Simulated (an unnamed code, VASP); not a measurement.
**Cross-check of Ru (twin(10-12) boundary in hcp Ru) between VASP and the unnamed code**

Wanted: the spread between two codes on one cell, functional and k mesh. Of the first pair: The structure shown is the start of the unnamed-code relaxation below; VASP solves that cell, so the two are compared at the walk's first step.

Method: plane waves, with VASP 6.6.1 beside it; PBE, in the unnamed code.

### Step 1. The starting structure

The cell holds 25 atoms: 25 Ru. Its edges and angles: a = 6.348 Å, b = 2.706 Å, c = 30.744 Å, α = 90.0°, β = 90.0°, γ = 90.0°. It derives from Ru. As first built, before any earlier steps moved the atoms or strained the cell (in the runner's words): plane [1, 0, 2]; removed 1; opened 0.25. Vacuum lies along c.

### Step 2. The unnamed code: relaxation, PBE

The unnamed code runs on its PAW soft_1 files.

The two programs are compared at the cell with which this relaxation starts, whose forces are those of its first step.

input.yaml

```yaml
crystal:
  lattice:
    - [6.3481279548, 0.0, 0.0]
    - [0.0, 2.7058, 0.0]
    - [0.0, 0.0, 30.7438509922]
  atoms:
    - { symbol: Ru, position: [0.112577786, 0.4166666667, 0.1626341476] }
    - { symbol: Ru, position: [0.4309007479, 0.9166666666, 0.1969083729] }
    - { symbol: Ru, position: [0.8400622288, 0.9166666667, 0.2140454855] }
    - { symbol: Ru, position: [0.1583851907, 0.4166666666, 0.2483197108] }
    - { symbol: Ru, position: [0.5675466716, 0.4166666667, 0.2654568235] }
    - { symbol: Ru, position: [0.8858696335, 0.9166666666, 0.2997310488] }
    - { symbol: Ru, position: [0.2950311144, 0.9166666667, 0.3168681614] }
    - { symbol: Ru, position: [0.6133540763, 0.4166666666, 0.3511423867] }
    - { symbol: Ru, position: [0.0225155572, 0.4166666667, 0.3682794994] }
    - { symbol: Ru, position: [0.3408385191, 0.9166666666, 0.4025537246] }
    - { symbol: Ru, position: [0.75, 0.9166666667, 0.4196908373] }
    - { symbol: Ru, position: [0.0683229619, 0.4166666666, 0.4539650626] }
    - { symbol: Ru, position: [0.75, 0.9166666667, 0.4963709952] }
    - { symbol: Ru, position: [0.3408385191, 0.9166666666, 0.5135081079] }
    - { symbol: Ru, position: [0.0225155572, 0.4166666667, 0.5477823332] }
    - { symbol: Ru, position: [0.6133540763, 0.4166666666, 0.5649194458] }
    - { symbol: Ru, position: [0.2950311144, 0.9166666667, 0.5991936711] }
    - { symbol: Ru, position: [0.8858696335, 0.9166666666, 0.6163307838] }
    - { symbol: Ru, position: [0.5675466716, 0.4166666667, 0.6506050091] }
    - { symbol: Ru, position: [0.1583851907, 0.4166666666, 0.6677421217] }
    - { symbol: Ru, position: [0.8400622288, 0.9166666667, 0.702016347] }
    - { symbol: Ru, position: [0.4309007479, 0.9166666666, 0.7191534597] }
    - { symbol: Ru, position: [0.112577786, 0.4166666667, 0.7534276849] }
    - { symbol: Ru, position: [0.7034163051, 0.4166666666, 0.7705647976] }
    - { symbol: Ru, position: [0.3850933432, 0.9166666667, 0.8048390229] }
kpoints:
  mp_grid: { grid: [4, 9, 1] }
hamiltonian:
  xc: pbe
  pseudopotentials: { kind: paw, paw: { folder: soft_1 } }
scf:
  occupations: { method: fermi_dirac, width: 0.1 }
relax:
  f_tol: 0.03
  max_steps: 80
  constraints: [{ sites: [0, 1, 2, 3] }]
```

Started as:

```
> dft run input.yaml --threads 4 --pin off --max-ram 15360MiB --backend cpu --events-out ev --progress --plain --runs-dir out
```

Numbers of over 12 decimals in the logs are rounded to 6 here.

Log:

```text
Engine: dft, aarch64-unknown-linux-gnu
Pseudopotentials: kind: paw
Pseudopotential: Ru, paw, valence charge 16, recommended cutoff 420 eV (normal), soft_1/Ru.paw
Functional definition: PBE
  parameter kappa = 0.804
  parameter beta = 0.066725
  exchange = pbe_x(kappa = kappa, mu = beta*pi^2/3)
  correlation = pbe_c(beta = beta)
Crystal: 25 atoms, lattice volume = 528.080 Å³
Basis set: ecut = 420 eV, 10363 PW (Γ), exchange–correlation on 90×40×432 points (8 copies of the dense FFT grid, shifted against one another)
Bands: 240, of which v1, the nominal top of the filled ones, is band 200 counted from 1 (199 counted from 0)
Symmetry: 2 space group operations
Space group: Pm (ITA 6), of the structure as read, at distance tolerance 8.1e-5 Å
k-points: 15 of 36 (time reversal used)
Non-local potential: Ru, projectors of the file, l = 0: 3, l = 1: 2, l = 2: 2, l = 3: 1
PAW form: soft (Blöchl's): semilocal exchange-correlation on the pseudo side does not see the compensation charge
PAW one-centre angular grid: Ru, 590 points (default); XC on 64 Gauss nodes
Initial density: superposition of atomic densities (neutral atoms: chi_scale 0, normalization atom)
Initial wavefunctions: pseudopotential atomic-orbital guess
Functional: x = pbe(κ = 0.804, μ = 0.219515), c = pbe(β = 0.066725)
SCF iter   1: F=—  HF=-146975.667120 eV  |F-HF|=—  |Δ(HF+E_count)|=         —  Δρ=9.51e-2  dr2=1.15e2  ethr=3.10e-3  ⟨swp⟩=7.1  Hψ=13811  notcnv=0  defer=3
preconditioner: auto → LDOS  [metal: Δε(μ)=0.007 eV  Ē_g=4.914 eV  σ=0.100 eV  W_gap=0.02  n_scr=154 (ndim 8)  ℏωp=22.9 eV  f_vac=0.298  D(μ)=23.86/eV (n_scr^D=208)  β→1.0]
SCF iter   2: F=—  HF=-146977.388069 eV  |F-HF|=—  |Δ(HF+E_count)|=    1.72e0  Δρ=9.91e-2  dr2=7.24e1  ethr=3.10e-3  ⟨swp⟩=4.0  Hψ=9990  notcnv=0  defer=19
SCF iter   3: F=—  HF=-146959.806852 eV  |F-HF|=—  |Δ(HF+E_count)|=    1.76e1  Δρ=7.37e-3  dr2=6.26e-1  ethr=3.10e-3  ⟨swp⟩=3.0  Hψ=8915  notcnv=0  defer=26
SCF iter   4: F=—  HF=-146959.715549 eV  |F-HF|=—  |Δ(HF+E_count)|=   9.13e-2  Δρ=3.55e-3  dr2=1.56e-1  ethr=1.57e-4  ⟨swp⟩=3.1  Hψ=7505  notcnv=0  defer=26
SCF iter   5: F=—  HF=-146959.684601 eV  |F-HF|=—  |Δ(HF+E_count)|=   3.09e-2  Δρ=1.09e-3  dr2=1.54e-2  ethr=3.89e-5  ⟨swp⟩=2.0  Hψ=5126  notcnv=0  defer=26
SCF iter   6: F=—  HF=-146959.686570 eV  |F-HF|=—  |Δ(HF+E_count)|=   1.97e-3  Δρ=4.42e-4  dr2=1.66e-3  ethr=3.86e-6  ⟨swp⟩=2.0  Hψ=5141  notcnv=0  defer=26
SCF iter   7: F=—  HF=-146959.686961 eV  |F-HF|=—  |Δ(HF+E_count)|=   3.91e-4  Δρ=1.42e-4  dr2=5.49e-4  ethr=4.16e-7  ⟨swp⟩=2.2  Hψ=5642  notcnv=0  defer=26
SCF iter   8: F=—  HF=-146959.686962 eV  |F-HF|=—  |Δ(HF+E_count)|=   5.66e-7  Δρ=6.37e-5  dr2=5.93e-5  ethr=1.37e-7  ⟨swp⟩=2.0  Hψ=5166  notcnv=0  defer=26
SCF iter   9: F=-146959.686963 eV  HF=-146959.686969 eV  |F-HF|=5.80e-6  |Δ(HF+E_count)|=   6.89e-6  Δρ=2.82e-5  dr2=9.97e-6  ethr=5.62e-9  ⟨swp⟩=5.0  Hψ=12669  notcnv=0
SCF 1 converged in 9 iterations: F = -146959.686963 eV  dr2 = 9.97e-6
  greatest PAW one-centre occupation: 1.000 electrons in one spin orbital (limit 2), on the Ru atom at site 7 (counted from 0), in its partial waves of l = 0
relax step   1: F+E_penalty+E_count = -146959.68696279 eV  Δ(F+E_penalty+E_count) = +0.000e0 eV  max|allowed force component| = 1.540e0 eV/Å  Δτ_max = 0.0000 Å  (9 SCF iters, dr2 threshold 2.25e-5 eV, accepted)
[...]
relax step   4: F+E_penalty+E_count = -146960.18709065 eV  Δ(F+E_penalty+E_count) = -1.053e-1 eV  max|allowed force component| = 7.662e-1 eV/Å  Δτ_max = 0.1000 Å  (9 SCF iters, accepted)
[...]
relax step   5: F+E_penalty+E_count = -146960.22998342 eV  Δ(F+E_penalty+E_count) = -4.289e-2 eV  max|allowed force component| = 1.966e-1 eV/Å  Δτ_max = 0.0483 Å  (5 SCF iters, dr2 threshold 1.00e-4 eV, accepted)
[...]
relax step   6: F+E_penalty+E_count = -146960.22919591 eV  Δ(F+E_penalty+E_count) = +7.875e-4 eV  max|allowed force component| = 5.097e-2 eV/Å  Δτ_max = 0.0324 Å  (5 SCF iters, dr2 threshold 2.54e-6 eV, rejected (line search))
[...]
relax step   7: F+E_penalty+E_count = -146960.23204870 eV  Δ(F+E_penalty+E_count) = -2.065e-3 eV  max|allowed force component| = 1.018e-2 eV/Å  Δτ_max = 0.0129 Å  (7 SCF iters, accepted)
SCF converged after 7 iterations
Free energy (F): -146960.232049 eV
Harris-Foulkes:  -146960.232049 eV  (|F-HF|=1.44e-8)
Internal energy: -146959.392721 eV  (E = F + TS)
E sigma→0 (E₀):  -146959.812385 eV
Entropy (-TS):   -0.839327 eV (-33.573 meV/atom)
Fermi energy:    13.393767 eV
--- Per-component energies (eV) ---
  E_band       = -5335.840275
  E_kinetic    = 11481.148732
  E_local      = -524435.607773  (includes V_loc(G=0)·N_el)
  E_nonlocal   = 10330.601145
  E_hartree    = 254900.062215
  E_xc         = -4236.091589
  E_vxc        = -5355.398486  (∫ρ·V_xc dr)
  E_paw        = -87541.540693  (= ΣΔE_a)
  E_vpaw       = -7156.705083  (= ΣTr[D̂ρ^β])
  E_aug_tail   = 0.015961  (compensation charges beyond the density's cutoff)
  E_ewald      = 192542.019280
  E_smearing   = -0.839327  (= −TS)
  E_closure    = 0.000000  (closes the sum)
  Σ components = -146960.232049   (vs F -146960.232049, Δ=0.00e0)
--- Forces (eV/Å), atoms counted from 1 ---
  atom   1  Ru     0.09654310     0.00000000     1.48041566
  atom   2  Ru    -0.56250152     0.00000000    -0.05702740
  atom   3  Ru     0.35889700     0.00000000    -0.47348384
  atom   4  Ru     0.11012075     0.00000000    -0.94683796
  atom   5  Ru    -0.00089516     0.00000000     0.01018317
  atom   6  Ru     0.00416550     0.00000000    -0.00461796
  atom   7  Ru    -0.00443474     0.00000000    -0.00595213
  atom   8  Ru     0.00602666     0.00000000    -0.00364912
  atom   9  Ru    -0.00274349     0.00000000    -0.00348282
  atom  10  Ru    -0.00771951     0.00000000     0.00308458
  atom  11  Ru     0.00718981     0.00000000     0.00548832
  atom  12  Ru    -0.00218912     0.00000000    -0.00475992
  atom  13  Ru     0.00291503     0.00000000    -0.00431182
  atom  14  Ru    -0.00670526     0.00000000    -0.00183837
  atom  15  Ru    -0.00630637     0.00000000     0.00015884
  atom  16  Ru     0.00754893     0.00000000    -0.00209185
  atom  17  Ru    -0.00725287     0.00000000     0.00642583
  atom  18  Ru     0.00106999     0.00000000     0.00500192
  atom  19  Ru     0.00403779     0.00000000     0.00063045
  atom  20  Ru    -0.00349497     0.00000000     0.00044330
  atom  21  Ru     0.00514534     0.00000000     0.00547733
  atom  22  Ru     0.00453016     0.00000000     0.00149788
  atom  23  Ru    -0.00247191     0.00000000    -0.00540870
  atom  24  Ru    -0.00135961     0.00000000    -0.00481463
  atom  25  Ru    -0.00012943     0.00000000    -0.00060071
  max |Σ_I F_I| component: 6.99e-5 eV/Å
--- Relaxed structure (7 steps of the walk, 5 accepted, 0 SCFs on fresh bases) ---
  F+E_penalty+E_count = -146960.23204870 eV   max|allowed force component| = 1.018e-2 eV/Å
  atoms:
    - { symbol: Ru, position: [0.112577786, 0.416667, 0.162634] }
    - { symbol: Ru, position: [0.4309007479, 0.916667, 0.196908] }
    - { symbol: Ru, position: [0.840062, 0.916667, 0.214045] }
    - { symbol: Ru, position: [0.158385, 0.416667, 0.248320] }
    - { symbol: Ru, position: [0.566316, 0.416667, 0.265005] }
    - { symbol: Ru, position: [0.880493, 0.916667, 0.299455] }
    - { symbol: Ru, position: [0.290774, 0.916667, 0.317499] }
    - { symbol: Ru, position: [0.608913, 0.416667, 0.350729] }
    - { symbol: Ru, position: [0.020184, 0.416667, 0.369988] }
    - { symbol: Ru, position: [0.334353, 0.916667, 0.407011] }
    - { symbol: Ru, position: [0.742674, 0.916667, 0.416631] }
    - { symbol: Ru, position: [0.077416, 0.416667, 0.456071] }
    - { symbol: Ru, position: [0.739741, 0.916667, 0.495565] }
    - { symbol: Ru, position: [0.331582, 0.916667, 0.505963] }
    - { symbol: Ru, position: [0.016399, 0.416667, 0.542111] }
    - { symbol: Ru, position: [0.605019, 0.416667, 0.561682] }
    - { symbol: Ru, position: [0.287002, 0.916667, 0.595352] }
    - { symbol: Ru, position: [0.879142, 0.916667, 0.612256] }
    - { symbol: Ru, position: [0.561871, 0.416667, 0.646952] }
    - { symbol: Ru, position: [0.151786, 0.416667, 0.664067] }
    - { symbol: Ru, position: [0.834869, 0.916667, 0.698516] }
    - { symbol: Ru, position: [0.424109, 0.916667, 0.717053] }
    - { symbol: Ru, position: [0.110101, 0.416667, 0.750918] }
    - { symbol: Ru, position: [0.694159, 0.416667, 0.766272] }
    - { symbol: Ru, position: [0.378248, 0.916667, 0.797820] }
```

It took 7.6 min on 4 threads of Arm Neoverse V1, shared host; peak memory 3.1 GiB.

(Continued in part 2 of 2.)

[Lines on the potential files, build, host, timing and source positions are cut from VASP's logs without a mark.]

[Logs are printed without paths, hosts, clocks, repeated set-up lines and the standing remarks that a program may print on its own settings, such as how far it seeks lower states.]

[Hosts, paths, dates, database ids (printed as entryN), source tags and the programs' standing remarks are cut or masked in the printed files.]

[VASP runs that did not converge can be left out without a line of their own.]
